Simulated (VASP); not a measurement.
# Li2MnSnS4 (C2) in VASP: single point with r2SCAN

Aim: the single point of Li2MnSnS4 with r2SCAN.

All numbers are computed with VASP 6.6.1; they aren't measurements. Logs are shortened: lines on timing, memory, paths and dates and some standing lists are left out, and cuts for length are marked.

### Step 1. The cell of the first run

Symmetry: C2, No. 5, monoclinic system. The conventional cell has a = 8.712 Å, b = 8.843 Å, c = 6.179 Å, α = 90.00°, β = 134.74°, γ = 90.00°. Within 3.1 Å of Mn (site symmetry 2) lie 4 S at 2.35 to 2.36 Å. Sn (site symmetry 2) has 4 S at 2.23 to 2.24 Å within 2.9 Å. Within 4.2 Å of Li (site symmetry 2) lie 8 S at 2.56 to 4.13 Å and 4 Mn at 3.60 to 4.02 Å and 4 Li at 3.75 to 3.85 Å and 1 Sn at 4.05 Å. Li (site symmetry 2) has 4 S at 2.43 to 2.70 Å within 3.2 Å. S (site symmetry 1) has 1 Sn at 2.23 Å and 1 Mn at 2.36 Å and 2 Li at 2.56 to 2.70 Å within 2.9 Å. Within 3.0 Å of S (site symmetry 1) lie 1 Sn at 2.24 Å and 1 Mn at 2.35 Å and 2 Li at 2.43 to 2.89 Å.

### Step 2. Single point, r2SCAN

The input, POSCAR:

```
Li2MnSnS4
1.0
    4.3561210300      4.4213553100      0.0000000000
    4.3561210300     -4.4213553100      0.0000000000
    4.3627857100      0.0000000000     -4.3887571800
Mn Sn Li S
1 1 2 4
Direct
    0.0054000000      0.9946000000      0.5000000000
    0.2550500000      0.7449500000      0.0000000000
    0.7966000000      0.2034000000      0.0000000000
    0.5373000000      0.4627000000      0.5000000000
    0.6156000000      0.8502000000      0.9741000000
    0.1498000000      0.3844000000      0.0259000000
    0.3335000000      0.0803000000      0.5618000000
    0.9197000000      0.6665000000      0.4382000000
```

The input, INCAR.step1:

```
PREC = Accurate
ENCUT = 520
ISMEAR = -5
SIGMA = 0.1
LREAL = False
LASPH = True
NELM = 100
LMAXMIX = 4
NBANDS = 38
GGA = PE
ALGO = Normal
EDIFF = 1E-4
LWAVE = True
LCHARG = False
```

The input, INCAR.step2:

```
PREC = Accurate
ENCUT = 520
EDIFF = 1E-7
ISMEAR = -1
SIGMA = 0.1
LREAL = False
LASPH = True
NELM = 100
ALGO = Normal
ISIF = 2
LWAVE = False
LCHARG = False
LMAXMIX = 4
METAGGA = R2SCAN
LMIXTAU = True
LORBIT = 10
NBANDS = 38
ISTART = 1
```

The input, KPOINTS:

```
Automatic mesh
0
Gamma
  4 4 4
```

Potentials or basis: VASP PAW PBE potentials, release 64 (Mn_pv, Sn_d, Li_sv, S).

The run is started by

```console
$ cat potpaw_PBE.64/Mn_pv/POTCAR potpaw_PBE.64/Sn_d/POTCAR potpaw_PBE.64/Li_sv/POTCAR potpaw_PBE.64/S/POTCAR > POTCAR
$ cp INCAR.step1 INCAR
$ mpirun -np 1 vasp_std > vasp.out
$ cp INCAR.step2 INCAR
$ mpirun -np 1 vasp_std > vasp.out
```

OUTCAR:

```text
PREC = Accurate
   ENCUT = 520
   EDIFF = 1E-7
   ISMEAR = -1
   LREAL = False
   LASPH = True
   NELM = 100
   ISIF = 2
   METAGGA = R2SCAN
   LORBIT = 10
   ISTART = 1

 ion  position               nearest neighbor table
   1  0.005  0.995  0.500-   7 2.35   8 2.35   5 2.36   6 2.36
   2  0.255  0.745  0.000-   5 2.23   6 2.23   7 2.24   8 2.24
   3  0.797  0.203  0.000-   5 2.56   6 2.56
   4  0.537  0.463  0.500-   7 2.43   8 2.43   6 2.70   5 2.70
   5  0.616  0.850  0.974-   2 2.23   1 2.36   3 2.56   4 2.70
   6  0.150  0.384  0.026-   2 2.23   1 2.36   3 2.56   4 2.70
   7  0.334  0.080  0.562-   2 2.24   1 2.35   4 2.43
   8  0.920  0.666  0.438-   2 2.24   1 2.35   4 2.43

  LATTYP: Found a base centered monoclinic cell.
 ALAT       =     8.7122420600
 B/A-ratio  =     1.0149753139
 C/A-ratio  =     0.7092218620
 COS(beta)  =    -0.7039193911

  Lattice vectors:

 A1 = (   4.3561210300,   4.4213553100,   0.0000000000)
 A2 = (   4.3561210300,  -4.4213553100,   0.0000000000)
 A3 = (  -4.3494563500,   0.0000000000,  -4.3887571800)

Analysis of symmetry for initial positions (statically):
=====================================================================
 Subroutine PRICEL returns:
 Original cell was already a primitive cell.

 Routine SETGRP: Setting up the symmetry group for a
 base centered monoclinic supercell.

 Subroutine GETGRP returns: Found  2 space group operations
 (whereof  2 operations were pure point group operations)
 out of a pool of  4 trial point group operations.

The static configuration has the point symmetry C_2 .

Analysis of symmetry for dynamics (positions and initial velocities):
=====================================================================
 Subroutine PRICEL returns:
 Original cell was already a primitive cell.

 Routine SETGRP: Setting up the symmetry group for a
 base centered monoclinic supercell.

 Subroutine GETGRP returns: Found  2 space group operations
 (whereof  2 operations were pure point group operations)
 out of a pool of  4 trial point group operations.

The dynamic configuration has the point symmetry C_2 .

 Subroutine INISYM returns: Found  2 space group operations
 (whereof  2 operations are pure point group operations),
 and found     1 'primitive' translations

----------------------------------------------------------------------------------------

                                     Primitive cell
[... 118 lines left out ...]
   EFERMI_NEDOS =   21; number of points for ismear=-14 and -15
   IALGO  =     38    algorithm
   IMIX   =      4    mixing-type and parameters
     AMIX     =   0.40;   BMIX     =  1.00
     AMIX_MAG =   1.60;   BMIX_MAG =  1.00
  volume/ion in A,a.u.               =      21.13       142.60
  Fermi-wavevector in a.u.,A,eV,Ry     =   1.139438  2.153226 17.664711  1.298320
  Thomas-Fermi vector in A             =   2.276142
   LORBIT       =     10    0 simple, 1 ext, 2 COOP (PROOUT), +10 PAW based schemes
   METAGGA = R2SCAN    functional components
   LHFCALC =     F    Hartree Fock is set to
   AEXX    =    0.0000 exact exchange contribution
   IVDW    =     0    specifies the selected vdW correction
   LEPSILON=     F    determine dielectric tensor
   LRPA    =     F    only Hartree local field effects (RPA)
 non-spin polarized calculation
  energy-cutoff  :      520.00
  volume of cell :      169.05
 maximum number of plane-waves:      4581
 NGX is ok and might be reduce to    48
   NGX = 23   NGY = 23   NGZ = 23

 number of electron      56.9999987 magnetization

 Free energy of the ion-electron system (eV)
  ---------------------------------------------------
  ext. energy  EPLUGINS =         0.00000000
  ---------------------------------------------------
  free energy    TOTEN  =       -80.15718077 eV

  energy without entropy =      -79.98736050  energy(sigma->0) =      -80.07227064

 E-fermi :   4.5612     XC(G=0):  -9.3183

 val. band max:        4.5498509398   @ k =   0.2500   0.2500  -0.0000
 cond. band min:       4.5683469718   @ k =   0.5000   0.2500   0.2500
 fundamental gap:      0.0184960321
 Fermi energy:         4.5611786577

 k-point     1 :       0.0000    0.0000    0.0000
  band No.  band energies     occupation
      1     -45.2581      2.00000
      2     -45.1901      2.00000
      3     -45.0043      2.00000
      4     -44.3648      2.00000
      5     -43.7040      2.00000
      6     -19.0337      2.00000
[... 973 lines left out ...]
     37       9.7596      0.00000
     38       9.9995      0.00000

------------------------ aborting loop because EDIFF is reached ----------------------------------------

  FORCE on cell =-STRESS in cart. coord.  units (eV):
  Direction    XX          YY          ZZ          XY          YZ          ZX
  --------------------------------------------------------------------------------------
  -------------------------------------------------------------------------------------
  Total        6.7589848      5.1805558      3.9783714      0.0000000      0.0000000      0.3895672
  in kB       64.0567871     49.0975743     37.7041367      0.0000000      0.0000000      3.6920369
  external PRESSURE =      50.2861660 kB  Pullay stress =       0.0000000 kB

 VOLUME and BASIS-vectors are now :
 -----------------------------------------------------------------------------
  energy-cutoff  :      520.00
  volume of cell :      169.05
      direct lattice vectors                 reciprocal lattice vectors
     4.356121030  4.421355310  0.000000000     0.114781017  0.113087496  0.114101774
     4.356121030 -4.421355310  0.000000000     0.114781017 -0.113087496  0.114101774
     4.362785710  0.000000000 -4.388757180     0.000000000  0.000000000 -0.227854939

 POSITION                                       TOTAL-FORCE (eV/Angst)
 -----------------------------------------------------------------------------------
      6.53751     -4.37360     -2.19438        -0.000000      0.304986      0.000000
      4.35612     -2.16602      0.00000        -0.000000     -0.114588      0.000000
      4.35612      2.62275      0.00000        -0.000000     -0.157429      0.000000
      6.53751      0.32983     -2.19438         0.000000     -0.285971      0.000000
     10.63499     -1.03725     -4.27509         2.967121      2.185648      0.800569
      2.44004     -1.03725     -0.11367        -2.967121      2.185648     -0.800569
      4.25358      1.11949     -2.46560        -0.642869     -2.059147      2.826982
      8.82145      1.11949     -1.92315         0.642869     -2.059147     -2.826982
 -----------------------------------------------------------------------------------
    total drift:                                0.000000     -0.040868     -0.000000

  FREE ENERGIE OF THE ION-ELECTRON SYSTEM (eV)
  ---------------------------------------------------
  free  energy   TOTEN  =       -80.1571807729 eV

  energy  without entropy=      -79.9873605046  energy(sigma->0) =      -80.07227064

 total charge

# of ion       s       p       d       tot
------------------------------------------
    1        0.272   6.200   5.106  11.579
    2        1.052   1.503  10.269  12.824
    3        2.001   0.008   0.000   2.009
    4        2.009   0.013   0.000   2.022
    5        1.315   2.484   0.000   3.799
    6        1.315   2.484   0.000   3.799
    7        1.316   2.484   0.000   3.800
    8        1.316   2.484   0.000   3.800
--------------------------------------------------
tot         10.597  17.659  15.376  43.632
```

OUTCAR.step1:

```text
PREC = Accurate
   ENCUT = 520
   ISMEAR = -5
   LREAL = False
   LASPH = True
   NELM = 100
[... 1230 lines left out ...]
      2.44004     -1.03725     -0.11367        -3.131134      2.386138     -0.824089
      4.25358      1.11949     -2.46560        -0.838238     -2.130107      2.972085
      8.82145      1.11949     -1.92315         0.838238     -2.130107     -2.972085
 -----------------------------------------------------------------------------------
    total drift:                                0.000000     -0.002711     -0.000000

  FREE ENERGIE OF THE ION-ELECTRON SYSTEM (eV)
  ---------------------------------------------------
  free  energy   TOTEN  =       -35.8451962771 eV

  energy  without entropy=      -35.8451962771  energy(sigma->0) =      -35.84519628
```

OSZICAR.step1:

```text
N       E                     dE             d eps       ncg     rms          rms(c)
DAV:   1     0.569498997246E+03    0.56950E+03   -0.26917E+04  1876   0.162E+03
DAV:   2     0.474375120055E+02   -0.52206E+03   -0.50191E+03  1846   0.457E+02
DAV:   3    -0.305840529446E+02   -0.78022E+02   -0.76368E+02  2190   0.155E+02
DAV:   4    -0.385279592342E+02   -0.79439E+01   -0.78796E+01  2752   0.437E+01
DAV:   5    -0.391566783903E+02   -0.62872E+00   -0.62537E+00  3100   0.101E+01    0.203E+01
DAV:   6    -0.513533111463E+02   -0.12197E+02   -0.17367E+02  2210   0.530E+01    0.480E+01
DAV:   7    -0.354917439843E+02    0.15862E+02   -0.37476E+01  2028   0.635E+01    0.967E+00
DAV:   8    -0.358951878569E+02   -0.40344E+00   -0.53469E+00  2152   0.876E+00    0.543E+00
DAV:   9    -0.358677580030E+02    0.27430E-01   -0.94839E-01  2374   0.390E+00    0.292E+00
DAV:  10    -0.358432093380E+02    0.24549E-01   -0.34951E-01  2544   0.159E+00    0.130E+00
DAV:  11    -0.358442371504E+02   -0.10278E-02   -0.24967E-02  2544   0.968E-01    0.410E-01
DAV:  12    -0.358451065875E+02   -0.86944E-03   -0.26901E-03  2296   0.275E-01    0.183E-01
DAV:  13    -0.358451962771E+02   -0.89690E-04   -0.38819E-04  1696   0.145E-01
   1 F= -.35845196E+02 E0= -.35845196E+02  d E =0.000000E+00
```

Wall time 32 min (1 thread of AMD EPYC 7R43 (Zen 3), shared host); peak memory 0.43 GiB.

Results:

| Quantity | Value |
| --- | --- |
| Free energy | -80.1572 eV |
| Largest force | 3.771 eV/Å |
| Band gap on the k mesh | zero (an odd number of electrons rules out a gap without spin polarisation) |
| Valence electrons inside the program's atomic spheres | Mn 11.58; Sn 12.82; Li 2.01, 2.02; S 3.80 |

Forces in eV/Å, atoms in the order of the input:
```
Mn   0.000  0.305  0.000
Sn   0.000 -0.115  0.000
Li   0.000 -0.157  0.000
Li   0.000 -0.286  0.000
S    2.967  2.186  0.801
S   -2.967  2.186 -0.801
S   -0.643 -2.059  2.827
S    0.643 -2.059 -2.827
```

Levels at points of the mesh, in eV from the Fermi level:
```tsv
k point	band 24	band 25	band 26	band 27	band 28	band 29	band 30	band 31	band 32	band 33
(0.00, 0.00, 0.00)	-3.32	-3.11	-2.82	-0.93	-0.58	0.26	0.51	0.55	1.67	2.36
(0.50, 0.00, 0.00)	-3.28	-3.07	-2.81	-1.01	-0.62	-0.04	0.26	0.74	2.99	3.61
(0.50, 0.50, 0.00)	-3.12	-3.02	-2.97	-1.31	-0.77	-0.10	0.20	0.85	2.74	3.19
(0.00, 0.00, 0.50)	-3.26	-3.13	-2.89	-0.91	-0.49	-0.12	0.44	0.59	2.15	3.34
(0.50, 0.00, 0.50)	-3.25	-3.09	-2.79	-0.98	-0.59	0.03	0.22	0.71	2.98	3.62
(0.50, 0.50, 0.50)	-3.36	-3.03	-2.84	-0.91	-0.55	0.01	0.31	0.65	2.29	3.23
```

Caveat: the cutoff is under 1.25 times the usual one of these potentials, so pressure, stress and relaxed cells hold a basis-set (Pulay) error; the PAW data sets were made with another functional, which shifts forces and pressure a little; spin-orbit coupling is left out, which moves the levels of the heavy elements; the run has no spin polarisation; semilocal functionals often make such compounds metallic where correlation or magnetic order opens a gap, which also shifts bond lengths. Spin polarisation is off, so any magnetic state and its effect on volume and gap are missing.
